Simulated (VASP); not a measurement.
# SrPb (Cmcm) in VASP: further runs

The runs below take SrPb through single point, with PBEsol.

All numbers are computed with VASP 6.6.1; they aren't measurements. Logs are shortened: lines on timing, memory, paths and dates and some standing lists are left out, and cuts for length are marked.

### Step 1. The cell of the first run

It takes space group Cmcm (No. 63, orthorhombic). Conventional cell: a = 4.964 Å, b = 12.000 Å, c = 4.562 Å, α = 90.00°, β = 90.00°, γ = 90.00°. Within 4.6 Å of Sr (site symmetry m2m) lie 7 Pb at 3.37 to 3.62 Å and 8 Sr at 3.95 to 4.56 Å. Within 4.0 Å of Pb (site symmetry m2m) lie 2 Pb at 3.06 Å and 7 Sr at 3.37 to 3.62 Å.

### Step 2. Single point, PBEsol (33.97 Å³/atom)

Input file INCAR:

```
PREC = Accurate ; ENCUT = 520
EDIFF = 1E-6 ; ISMEAR = 0
SIGMA = 0.05 ; LREAL = False
LASPH = True ; NELM = 100
ALGO = Fast ; ISIF = 2
LWAVE = False ; LCHARG = True
GGA = PS ; LELF = True
LVHAR = True ; NBANDS = 32
```

Input file KPOINTS:

```
Automatic mesh
0
Gamma
  8 8 8
```

Input file POSCAR:

```
SrPb
1.0
    2.4819234355     -6.0002234250      0.0000000000
    2.4819234355      6.0002234250      0.0000000000
    0.0000000000      0.0000000000      4.5623320713
Sr Pb
2 2
Direct
    0.8657947689      0.1342052311      0.2500000000
    0.1342052311      0.8657947689      0.7500000000
    0.5852267700      0.4147732300      0.2500000000
    0.4147732300      0.5852267700      0.7500000000
```

Potentials or basis: VASP PAW PBE potentials, release 64 (Sr_sv, Pb_d).

Command:

```sh
$ cat potpaw_PBE.64/Sr_sv/POTCAR potpaw_PBE.64/Pb_d/POTCAR > POTCAR
$ mpirun -np 1 vasp_std > vasp.out
```

OUTCAR:

```text
PREC = Accurate
   ENCUT = 520
   EDIFF = 1E-6
   ISMEAR = 0
   LREAL = False
   LASPH = True
   NELM = 100
   ISIF = 2
   GGA = PS

 ion  position               nearest neighbor table
   1  0.866  0.134  0.250-   3 3.37   4 3.42   4 3.42   4 3.42   4 3.42   3 3.62   3 3.62   2 3.95
                             2 3.95   2 4.37   2 4.37   2 4.37   2 4.37
   2  0.134  0.866  0.750-   4 3.37   3 3.42   3 3.42   3 3.42   3 3.42   4 3.62   4 3.62   1 3.95
                             1 3.95   1 4.37   1 4.37   1 4.37   1 4.37
   3  0.585  0.415  0.250-   4 3.06   4 3.06   1 3.37   2 3.42   2 3.42   2 3.42   2 3.42   1 3.62
                             1 3.62
   4  0.415  0.585  0.750-   3 3.06   3 3.06   2 3.37   1 3.42   1 3.42   1 3.42   1 3.42   2 3.62
                             2 3.62

  LATTYP: Found a base centered orthorhombic cell.
 ALAT       =     4.9638468710
 B/A-ratio  =     2.4175699134
 C/A-ratio  =     0.9191121704

  Lattice vectors:

 A1 = (   2.4819234355,  -6.0002234250,   0.0000000000)
 A2 = (   2.4819234355,   6.0002234250,   0.0000000000)
 A3 = (   0.0000000000,   0.0000000000,   4.5623320713)

Analysis of symmetry for initial positions (statically):
=====================================================================
 Subroutine PRICEL returns:
 Original cell was already a primitive cell.

 Routine SETGRP: Setting up the symmetry group for a
 base centered orthorhombic supercell.

 Subroutine GETGRP returns: Found  8 space group operations
 (whereof  4 operations were pure point group operations)
 out of a pool of  8 trial point group operations.

The static configuration has the point symmetry C_2h.
 The point group associated with its full space group is D_2h.

Analysis of symmetry for dynamics (positions and initial velocities):
=====================================================================
 Subroutine PRICEL returns:
 Original cell was already a primitive cell.

 Routine SETGRP: Setting up the symmetry group for a
 base centered orthorhombic supercell.

 Subroutine GETGRP returns: Found  8 space group operations
 (whereof  4 operations were pure point group operations)
 out of a pool of  8 trial point group operations.

The dynamic configuration has the point symmetry C_2h.
 The point group associated with its full space group is D_2h.

 Subroutine INISYM returns: Found  8 space group operations
 (whereof  4 operations are pure point group operations),
 and found     1 'primitive' translations

----------------------------------------------------------------------------------------

                                     Primitive cell

  volume of cell :     135.8854

  direct lattice vectors                    reciprocal lattice vectors
     2.481923436 -6.000223425  0.000000000     0.201456658 -0.083330230  0.000000000
     2.481923436  6.000223425  0.000000000     0.201456658  0.083330230  0.000000000
     0.000000000  0.000000000  4.562332071     0.000000000  0.000000000  0.219186150

  length of vectors
     6.493275375  6.493275375  4.562332071     0.218010808  0.218010808  0.219186150

  position of ions in fractional coordinates (direct lattice)
     0.865794769  0.134205231  0.250000000
     0.134205231  0.865794769  0.750000000
     0.585226770  0.414773230  0.250000000
     0.414773230  0.585226770  0.750000000

  ion indices of the primitive-cell ions
   primitive index   ion index
                 1           1
                 2           2
                 3           3
                 4           4

----------------------------------------------------------------------------------------

 KPOINTS: Automatic mesh

Automatic generation of k-mesh.
 Grid dimensions read from file:
 generate k-points for:    8    8    8

 Generating k-lattice:

  Cartesian coordinates                     Fractional coordinates (reciprocal lattice)
     0.025182082 -0.010416279  0.000000000     0.125000000  0.000000000  0.000000000
     0.025182082  0.010416279  0.000000000     0.000000000  0.125000000  0.000000000
     0.000000000  0.000000000  0.027398269     0.000000000  0.000000000  0.125000000

  Length of vectors
     0.027251351  0.027251351  0.027398269

  Shift w.r.t. Gamma in fractional coordinates (k-lattice)
     0.000000000  0.000000000  0.000000000

 Subroutine IBZKPT returns following result:
 ===========================================

 Found    105 irreducible k-points:

 Following reciprocal coordinates:
            Coordinates               Weight
  0.000000  0.000000  0.000000      1.000000
  0.125000  0.000000  0.000000      4.000000
  0.250000  0.000000  0.000000      4.000000
  0.375000  0.000000  0.000000      4.000000
  0.500000  0.000000  0.000000      2.000000
  0.125000  0.125000  0.000000      2.000000
[... 16 lines left out ...]
  0.125000  0.000000  0.125000      8.000000
  0.250000  0.000000  0.125000      8.000000
 [... further k-points ...]
   k-points           NKPTS =    105   k-points in BZ     NKDIM =    105   number of bands    NBANDS=     32
   number of dos      NEDOS =    301   number of ions     NIONS =      4
   total plane-waves  NPLWV =  82944
   dimension x,y,z NGX =    48 NGY =   48 NGZ =   36
   dimension x,y,z NGXF=    96 NGYF=   96 NGZF=   72
   ions per type =               2   2
   NGX,Y,Z   is equivalent  to a cutoff of  12.29, 12.29, 13.12 a.u.
   NGXF,Y,Z  is equivalent  to a cutoff of  24.58, 24.58, 26.24 a.u.
 SYSTEM =  unknown system
   PREC   = accura    normal or accurate (medium, high low for compatibility)
   ISTART =      0    job   : 0-new  1-cont  2-samecut
   ICHARG =      2    charge: 1-file 2-atom 10-const
   ISPIN  =      1    spin polarized calculation?
   LNONCOLLINEAR =      F non collinear calculations
   LSORBIT =      F    spin-orbit coupling
   LASPH  =      T    aspherical Exc in radial PAW
   ENCUT  =  520.0 eV  38.22 Ry    6.18 a.u.  12.07 12.07  8.48*2*pi/ulx,y,z
   NELM   =    100;   NELMIN=  2; NELMDL= -5     # of ELM steps
   EDIFF  = 0.1E-05   stopping-criterion for ELM
   LREAL  =      F    real-space projection
   EDIFFG = 0.1E-04   stopping-criterion for IOM
   NSW    =      0    number of steps for IOM
   IBRION =     -1    ionic relax: 0-MD 1-quasi-New 2-CG
   NFREE  =      0    steps in history (QN), initial steepest desc. (CG)
   ISIF   =      2    stress and relaxation
   ISYM   =      2    0-nonsym 1-usesym 2-fastsym
   POTIM  = 0.5000    time-step for ionic-motion
   TEBEG  =    0.0;   TEEND  =   0.0 temperature during run
   PSTRESS=    0.0 pullay stress
   NELECT =      48.0000    total number of electrons
   NUPDOWN=      -1.0000    fix difference up-down
   EMIN   =  10.00;   EMAX   =-10.00  energy-range for DOS
   EFERMI =   0.00;   METHOD = LEGACY
   ISMEAR =     0;   SIGMA  =   0.05  broadening in eV -4-tet -1-fermi 0-gaus
   EFERMI_NEDOS =   21; number of points for ismear=-14 and -15
   IALGO  =     68    algorithm
   IMIX   =      4    mixing-type and parameters
     AMIX     =   0.40;   BMIX     =  1.00
     AMIX_MAG =   1.60;   BMIX_MAG =  1.00
  volume/ion in A,a.u.               =      33.97       229.25
  Fermi-wavevector in a.u.,A,eV,Ry     =   1.157260  2.186905 18.221618  1.339251
  Thomas-Fermi vector in A             =   2.293873
   LORBIT       =      0    0 simple, 1 ext, 2 COOP (PROOUT), +10 PAW based schemes
   GGA     = PS    functional components
   LHFCALC =     F    Hartree Fock is set to
   AEXX    =    0.0000 exact exchange contribution
   IVDW    =     0    specifies the selected vdW correction
   LEPSILON=     F    determine dielectric tensor
   LRPA    =     F    only Hartree local field effects (RPA)
 non-spin polarized calculation
 RMM-DIIS sequential band-by-band and
 Gauss-broadening in eV      SIGMA  =   0.05
  energy-cutoff  :      520.00
  volume of cell :      135.89
 maximum number of plane-waves:      3720
   NGX = 25   NGY = 25   NGZ = 17

 number of electron      48.0000006 magnetization

 Free energy of the ion-electron system (eV)
  ---------------------------------------------------
  ext. energy  EPLUGINS =         0.00000000
  ---------------------------------------------------
  free energy    TOTEN  =       -13.97660329 eV

  energy without entropy =      -13.97463658  energy(sigma->0) =      -13.97561993

 E-fermi :   4.6334     XC(G=0):  -9.3199

 val. band max:        4.6288944870   @ k =  -0.2500   0.2500   0.3750
 cond. band min:       4.6672720531   @ k =   0.3750   0.3750   0.0000
 fundamental gap:      0.0383775661
 Fermi energy:         4.6334027092

 k-point     1 :       0.0000    0.0000    0.0000
  band No.  band energies     occupation
      1     -31.1379      2.00000
      2     -31.1159      2.00000
      3     -13.3639      2.00000
      4     -13.2328      2.00000
      5     -13.1946      2.00000
      6     -13.1898      2.00000
[... 24 lines left out ...]
     31       8.0554      0.00000
     32       8.3015      0.00000

 k-point     2 :       0.1250    0.0000    0.0000
  band No.  band energies     occupation
      1     -31.1373      2.00000
      2     -31.1162      2.00000
      3     -13.3612      2.00000
      4     -13.2412      2.00000
      5     -13.2047      2.00000
      6     -13.1953      2.00000
[... 24 lines left out ...]
     31       8.1668      0.00000
     32       8.6037      0.00000

 k-point     3 :       0.2500    0.0000    0.0000
  band No.  band energies     occupation
      1     -31.1357      2.00000
      2     -31.1172      2.00000
      3     -13.3541      2.00000
      4     -13.2625      2.00000
      5     -13.2277      2.00000
      6     -13.2077      2.00000
[... 24 lines left out ...]
     31       8.6037      0.00000
     32       8.9838      0.00000

 k-point     4 :       0.3750    0.0000    0.0000
  band No.  band energies     occupation
      1     -31.1339      2.00000
      2     -31.1184      2.00000
      3     -13.3460      2.00000
      4     -13.2862      2.00000
      5     -13.2472      2.00000
      6     -13.2185      2.00000
[... 24 lines left out ...]
     31       8.5956      0.00000
     32       9.0030      0.00000

 k-point     5 :       0.5000    0.0000    0.0000
  band No.  band energies     occupation
      1     -31.1331      2.00000
      2     -31.1190      2.00000
      3     -13.3420      2.00000
      4     -13.2972      2.00000
      5     -13.2539      2.00000
      6     -13.2224      2.00000
[... 584 lines left out ...]
     31       7.8492      0.00000
     32       7.8559      0.00000

 k-point    22 :       0.0000    0.0000    0.1250
  band No.  band energies     occupation
      1     -31.1367      2.00000
      2     -31.1164      2.00000
      3     -13.3556      2.00000
      4     -13.2394      2.00000
      5     -13.2033      2.00000
      6     -13.2015      2.00000
[... 24 lines left out ...]
     31       8.3235      0.00000
     32       8.5221      0.00000

 k-point    23 :       0.1250    0.0000    0.1250
  band No.  band energies     occupation
      1     -31.1362      2.00000
      2     -31.1167      2.00000
      3     -13.3534      2.00000
      4     -13.2455      2.00000
      5     -13.2141      2.00000
      6     -13.2052      2.00000
[... 24 lines left out ...]
     31       8.3635      0.00000
     32       8.4077      0.00000

 k-point    24 :       0.2500    0.0000    0.1250
  band No.  band energies     occupation
      1     -31.1347      2.00000
      2     -31.1176      2.00000
      3     -13.3477      2.00000
      4     -13.2618      2.00000
      5     -13.2359      2.00000
      6     -13.2142      2.00000
[... 24 lines left out ...]
     31       8.5474      0.00000
     32       8.8272      0.00000

 [... further k-points ...]
[... 5 lines left out ...]
  --------------------------------------------------------------------------------------
  -------------------------------------------------------------------------------------
  Total        1.2305512      1.2143280      1.2122818      0.0000000      0.0000000      0.0000000
  in kB       14.5090030     14.3177214     14.2935948      0.0000000      0.0000000      0.0000000
  external PRESSURE =      14.3734398 kB  Pullay stress =       0.0000000 kB

 VOLUME and BASIS-vectors are now :
 -----------------------------------------------------------------------------
  energy-cutoff  :      520.00
  volume of cell :      135.89
      direct lattice vectors                 reciprocal lattice vectors
     2.481923436 -6.000223425  0.000000000     0.201456658 -0.083330230  0.000000000
     2.481923436  6.000223425  0.000000000     0.201456658  0.083330230  0.000000000
     0.000000000  0.000000000  4.562332071     0.000000000  0.000000000  0.219186150

 POSITION                                       TOTAL-FORCE (eV/Angst)
 -----------------------------------------------------------------------------------
      2.48192     -4.38970      1.14058         0.000000     -0.001766     -0.000000
      2.48192      4.38970      3.42175         0.000000      0.001766      0.000000
      2.48192     -1.02276      1.14058         0.000000      0.001908     -0.000000
      2.48192      1.02276      3.42175         0.000000     -0.001908      0.000000
 -----------------------------------------------------------------------------------
    total drift:                                0.000000      0.000000      0.000000

  FREE ENERGIE OF THE ION-ELECTRON SYSTEM (eV)
  ---------------------------------------------------
  free  energy   TOTEN  =       -13.9766032887 eV

  energy  without entropy=      -13.9746365788  energy(sigma->0) =      -13.97561993
```

Wall time 8 min (1 thread of Intel Xeon 6975P-C (Granite Rapids), shared host); peak memory 0.57 GiB.

What came out:

| Quantity | Value |
| --- | --- |
| Free energy | -13.9766 eV |
| Pressure | 1.4 GPa |
| Band gap on the k mesh | zero (bands 24 and 25 overlap by 1.15 eV) |

Levels at points of the mesh, in eV from the Fermi level:
| k point | band 22 | band 23 | band 24 | band 25 | band 26 | band 27 |
| --- | --- | --- | --- | --- | --- | --- |
| (0.00, 0.00, 0.00) | -1.18 | -0.78 | 0.17 | 0.76 | 1.04 | 2.17 |
| (0.50, 0.00, 0.00) | -2.08 | -1.32 | -0.97 | 0.92 | 1.09 | 2.14 |
| (0.50, 0.50, 0.00) | -1.04 | -0.86 | -0.68 | 0.31 | 1.97 | 1.98 |
| (0.00, 0.00, 0.50) | -2.33 | -0.97 | -0.97 | -0.25 | -0.25 | 2.36 |
| (0.50, 0.00, 0.50) | -2.30 | -1.42 | -1.42 | 0.26 | 0.26 | 3.04 |
| (0.50, 0.50, 0.50) | -3.33 | -0.68 | -0.68 | 0.99 | 0.99 | 2.84 |

Caveat: the PAW data sets were made with another functional, which shifts forces and pressure a little; spin-orbit coupling is left out, which moves the levels of the heavy elements.

### Step 3. Single point, PBEsol (34.68 Å³/atom)

This run uses another cell than the first one, of 34.68 Å³/atom.

Input file INCAR:

```
SYSTEM = SrPb
  ALGO = Fast
  EDIFF = 1E-6
  ENCUT = 520
  GGA = PS
  ISIF = 2
  ISMEAR = 0
  LASPH = .TRUE.
  LCHARG = .FALSE.
  LREAL = .FALSE.
  LWAVE = .FALSE.
  NBANDS = 32
  NELM = 100
  PREC = Accurate
  SIGMA = 0.05
```

Input file KPOINTS:

```
k-points
0
G
  8 8 8
  0 0 0
```

Input file POSCAR:

```
SrPb
1.0
    2.4987696098     -6.0442137356      0.0000000000
    2.4987696098      6.0442137356      0.0000000000
    0.0000000000      0.0000000000      4.5923132901
Sr Pb
2 2
Direct
    0.8659249130      0.1340750870      0.2500000000
    0.1340750870      0.8659249130      0.7500000000
    0.5848113380      0.4151886620      0.2500000000
    0.4151886620      0.5848113380      0.7500000000
```

Potentials or basis: VASP PAW PBE potentials, release 64 (Sr_sv, Pb_d).

Command:

```sh
$ cat potpaw_PBE.64/Sr_sv/POTCAR potpaw_PBE.64/Pb_d/POTCAR > POTCAR
$ mpirun -np 1 vasp_std > vasp.out
```

It took 12 min on 1 thread of Intel Xeon 6975P-C (Granite Rapids), shared host; peak memory 0.57 GiB.

Results (log left out):

```yaml
Free_energy: -13.9961 eV
Pressure: 0.7 GPa
Band_gap_on_the_k_mesh: zero (bands 24 and 25 overlap by 1.12 eV)
```

Levels at points of the mesh, in eV from the Fermi level:
| k point | band 21 | band 22 | band 23 | band 24 | band 25 | band 26 | band 27 | band 28 |
| --- | --- | --- | --- | --- | --- | --- | --- | --- |
| (0.00, 0.00, 0.00) | -2.11 | -1.18 | -0.80 | 0.17 | 0.75 | 1.00 | 2.09 | 2.16 |
| (0.50, 0.00, 0.00) | -3.32 | -2.05 | -1.31 | -0.95 | 0.85 | 1.09 | 2.12 | 2.79 |
| (0.50, 0.50, 0.00) | -1.09 | -1.05 | -0.87 | -0.73 | 0.31 | 1.93 | 1.96 | 1.99 |
| (0.00, 0.00, 0.50) | -2.31 | -2.31 | -0.94 | -0.94 | -0.26 | -0.26 | 2.28 | 2.28 |
| (0.50, 0.00, 0.50) | -2.28 | -2.28 | -1.43 | -1.43 | 0.26 | 0.26 | 2.97 | 2.97 |
| (0.50, 0.50, 0.50) | -3.28 | -3.28 | -0.67 | -0.67 | 0.99 | 0.99 | 2.81 | 2.81 |

Caveat: the PAW data sets were made with another functional, which shifts forces and pressure a little; spin-orbit coupling is left out, which moves the levels of the heavy elements.

### Step 4. Single point, PBEsol

This run uses another cell than the first one, of 34.68 Å³/atom.

Input file INCAR:

```
SYSTEM = SrPb
PREC = Accurate
ENCUT = 520
EDIFF = 1E-6
ISMEAR = 0
SIGMA = 0.05
LREAL = .FALSE.
LASPH = .TRUE.
NELM = 60
ALGO = Fast
ISIF = 2
LWAVE = .FALSE.
LCHARG = .FALSE.
GGA = PS
NBANDS = 32
```

Input file KPOINTS:

```
regular mesh
0
G
  8 8 8
  0 0 0
```

Input file POSCAR:

```
SrPb
1.0
    2.4652048667     -6.0877339667      0.0000000000
    2.4652048667      6.0877339667      0.0000000000
    0.0000000000      0.0000000000      4.6215627602
Sr Pb
2 2
Direct
    0.8660971392      0.1339028608      0.2500000000
    0.1339028608      0.8660971392      0.7500000000
    0.5844114919      0.4155885081      0.2500000000
    0.4155885081      0.5844114919      0.7500000000
```

Command:

```sh
$ cat potpaw_PBE.64/Sr_sv/POTCAR potpaw_PBE.64/Pb_d/POTCAR > POTCAR
$ mpirun -np 1 vasp_std > vasp.out
```

Wall time 11 min (1 thread of Intel Xeon 6975P-C (Granite Rapids), shared host); peak memory 0.57 GiB.

It converged, with:

```yaml
Free_energy: -13.9913 eV
Pressure: 0.7 GPa
Largest_force: 0.027 eV/Å
Band_gap_on_the_k_mesh: zero (bands 24 and 25 overlap by 1.14 eV)
```

Forces in eV/Å, atoms in the order of the input:
```
Sr   0.000  0.027  0.000
Sr   0.000 -0.027  0.000
Pb   0.000  0.020  0.000
Pb   0.000 -0.020  0.000
```

Stress tensor (GPa, compression positive):
```
1.23 0.00 0.00
0.00 0.35 0.00
0.00 0.00 0.53
```

Levels at points of the mesh, in eV from the Fermi level:
```csv
k point,band 22,band 23,band 24,band 25,band 26,band 27
"(0.00, 0.00, 0.00)",-1.09,-0.86,0.14,0.85,1.05,2.10
"(0.50, 0.00, 0.00)",-2.05,-1.37,-0.97,0.81,1.02,2.08
"(0.50, 0.50, 0.00)",-0.96,-0.93,-0.82,0.35,1.98,2.00
"(0.00, 0.00, 0.50)",-2.33,-0.88,-0.88,-0.31,-0.31,2.36
"(0.50, 0.00, 0.50)",-2.27,-1.45,-1.45,0.26,0.26,2.94
"(0.50, 0.50, 0.50)",-3.30,-0.60,-0.60,0.97,0.97,2.85
```

Caveat: the PAW data sets were made with another functional, which shifts forces and pressure a little; spin-orbit coupling is left out, which moves the levels of the heavy elements.

### Step 5. The runs side by side

| cell | gap on the mesh (eV) | pressure (GPa) |
| --- | --- | --- |
| a = 6.493, b = 6.493, c = 4.562 Å, angles 90.0, 90.0, 135.1°, 4 atoms, atomic positions A | none | 1.4 |
| a = 6.540, b = 6.540, c = 4.592 Å, angles 90.0, 90.0, 135.1°, 4 atoms, atomic positions B | none | 0.7 |
| a = 6.568, b = 6.568, c = 4.622 Å, angles 90.0, 90.0, 135.9°, 4 atoms, atomic positions C | none | 0.7 |

Alike in all rows: task single point; level PBEsol; potentials or basis VASP PAW PBE potentials, release 64 (Sr_sv, Pb_d); no spin polarisation; k mesh 8 × 8 × 8; cutoff (eV) 520; smearing gaussian 0.05 eV.

Caveats: the PAW data sets were made with another functional, which shifts forces and pressure a little; spin-orbit coupling is left out, which moves the levels of the heavy elements.

Total energies depend on the potentials used, so only differences within one code and one set of settings carry meaning.

The gap in the log of VASP goes by the Fermi energy; the results here count the filled bands.